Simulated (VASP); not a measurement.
Computed with HSE06 screened hybrid, VASP's PBE PAW potentials (set 64) (plane waves; VASP).

VASP input:

File POSCAR:
```
Ga31SnAs32
1
   11.5222104216     0.0000000000     0.0000000000
    0.0000000000    11.5222104216     0.0000000000
    0.0000000000     0.0000000000    11.5222104216
Ga As Sn
31 32 1
Direct
  0.5000074340   0.0001067843   0.0001834317
  0.7503412714   0.2495093615   0.0004695791
  0.7503554108   0.0002539716   0.2497422134
  0.9999811385   0.9999895390   0.9999924338
  0.2498030256   0.2497052898   0.9999451540
  0.4999320066   0.4999084087   0.0001467053
  0.7503441419   0.7503693648   0.9997334787
  0.2497715291   0.9999824609   0.2497950980
  0.4982341583   0.2476074793   0.2476143009
  0.7529601679   0.5025753060   0.2471360944
  0.4999527235   0.0000617406   0.4999635547
  0.7528857407   0.2472058648   0.5023157608
  0.7503380109   0.9997906796   0.7503428372
  0.9999322314   0.5000024235   0.0002403235
  0.2495689253   0.7504332412   0.0004649001
  0.9998392576   0.2497340927   0.2497451062
  0.2473088533   0.4979698791   0.2473299993
  0.5024535280   0.7530004775   0.2471279473
  0.9998825606   0.9999770108   0.5000470034
  0.2472616891   0.2473115803   0.4981057912
  0.7526208630   0.7526006817   0.4981575911
  0.2496492648   0.0002680099   0.7503712236
  0.5022591188   0.2470964553   0.7530495424
  0.7531455255   0.4974398347   0.7532285661
  0.0002763502   0.7504128728   0.2497356117
  0.0000314942   0.4999470402   0.4999439553
  0.2471823269   0.7529619866   0.5022462667
  0.0003421666   0.2495798331   0.7503815089
  0.2465554229   0.5027508994   0.7534106980
  0.4976718400   0.7530072932   0.7531120784
  0.9996564340   0.7504831044   0.7503250295
  0.6251672140   0.1246054118   0.1247986013
  0.8754127884   0.3747785981   0.1246931782
  0.8754564157   0.1245999691   0.3747983445
  0.1249529304   0.1249578487   0.1249724410
  0.3749839326   0.3749259865   0.1246220443
  0.6251009456   0.6251428745   0.1243532684
  0.8750502042   0.8750575081   0.1249645100
  0.3750080308   0.1246434076   0.3749853737
  0.6319155803   0.3688789841   0.3688171370
  0.8756666655   0.6252543087   0.3750385963
  0.6250508756   0.1244209633   0.6251005567
  0.8757639551   0.3748477795   0.6251600341
  0.8750598323   0.1249408414   0.8750759263
  0.1245265013   0.6252230360   0.1246668455
  0.3747573450   0.8755537406   0.1246600829
  0.1245229034   0.3749385010   0.3749484479
  0.3684627744   0.6319560999   0.3684595255
  0.6251827928   0.8755875541   0.3750425359
  0.1245423020   0.1244779117   0.6252367171
  0.3676188276   0.3683655313   0.6327457779
  0.6316888819   0.6315204868   0.6324505379
  0.8753323812   0.8754374855   0.6252281879
  0.3747409345   0.1244942876   0.8755617300
  0.6251452737   0.3747863585   0.8758339814
  0.8755867542   0.6252825652   0.8755795868
  0.1245640418   0.8755874124   0.3748006202
  0.1242334891   0.6252871409   0.6250070556
  0.3749112987   0.8756646975   0.6251386408
  0.1244252357   0.3747445368   0.8757053110
  0.3748308711   0.6252524132   0.8758766901
  0.6252448725   0.8756081726   0.8755820751
  0.1249410433   0.8750658758   0.8750758816
  0.4994544939   0.4999757438   0.5009059719
```

INCAR:
```
# general
SYSTEM  =Ga31SnAs32
PREC    =Normal
ENCUT   =400
LREAL   =Auto
LASPH   =.True.
ISYM    =0
NELECT  =258.0

# electronic loop
EDIFF   =1E-5
NELM    =50
NELMIN  =4
ALGO    =Normal
LMAXMIX =4

# smearing
ISMEAR  =0
SIGMA   =0.05

# functional
GGA     =PE
LHFCALC =.True.
AEXX    =0.25
HFSCREEN=0.2
PRECFOCK=Fast

# ions
ISIF    =0

# output
LWAVE   =.False.
LCHARG  =.False.
```

KPOINTS:
```
Automatic mesh
0
Gamma
1 1 1
0 0 0
```

POTCAR, in this order: Ga As Sn (PBE.64 set). Program: vasp_gam. Read from the step before: WAVECAR.

The resulting files:

OSZICAR:
```
       N       E                     dE             d eps       ncg     rms          rms(c)
DAV:   1    -0.309569895978E+03   -0.30957E+03   -0.21968E+01   324   0.125E+01    0.136E+01
DAV:   2    -0.309691626793E+03   -0.12173E+00   -0.51732E-01   350   0.110E+00    0.904E+00
DAV:   3    -0.309640150693E+03    0.51476E-01   -0.28990E-02   368   0.300E-01    0.530E+00
DAV:   4    -0.309620811849E+03    0.19339E-01   -0.13646E-02   376   0.192E-01    0.300E+00
DAV:   5    -0.309614754287E+03    0.60576E-02   -0.42074E-03   376   0.103E-01    0.169E+00
DAV:   6    -0.309612673584E+03    0.20807E-02   -0.92712E-04   360   0.545E-02    0.943E-01
DAV:   7    -0.309611950472E+03    0.72311E-03   -0.28031E-04   350   0.328E-02    0.520E-01
DAV:   8    -0.309611720080E+03    0.23039E-03   -0.10447E-04   352   0.204E-02    0.283E-01
DAV:   9    -0.309611654726E+03    0.65354E-04   -0.33771E-05   278   0.120E-02    0.153E-01
DAV:  10    -0.309611640349E+03    0.14377E-04   -0.11805E-05   184   0.755E-03    0.838E-02
DAV:  11    -0.309611640112E+03    0.23721E-06   -0.48974E-06   182   0.467E-03
   1 F= -.30961164E+03 E0= -.30961164E+03  d E =-.542703E-13
```

**OUTCAR**
```
------------------------ aborting loop because EDIFF is reached ----------------------------------------
  volume of cell :     1529.70
      direct lattice vectors                 reciprocal lattice vectors
    11.522210422  0.000000000  0.000000000     0.086788903  0.000000000  0.000000000
     0.000000000 11.522210422  0.000000000     0.000000000  0.086788903  0.000000000
     0.000000000  0.000000000 11.522210422     0.000000000  0.000000000  0.086788903
  FREE ENERGIE OF THE ION-ELECTRON SYSTEM (eV)
  ---------------------------------------------------
  free  energy   TOTEN  =      -309.6116401118 eV

  energy  without entropy=     -309.6116401118  energy(sigma->0) =     -309.61164011

  exchange ACFDT corr.  =         0.00000000  see jH, gK, PRB 81, 115126
```
(Selected blocks of OUTCAR.)

The cell is charged, with a uniform compensating background. The supercell is sampled at Γ alone, which is coarse: total energies, pressure and levels can be off, energies of defects by several tenths of an eV.

The cell is a supercell with a defect, built from GaAs (zinc blende): Sn_Ga, charge -1. The cell's shape comes from a PBE relaxation. The run is not spin-polarised, so no state with unpaired spins was tried.
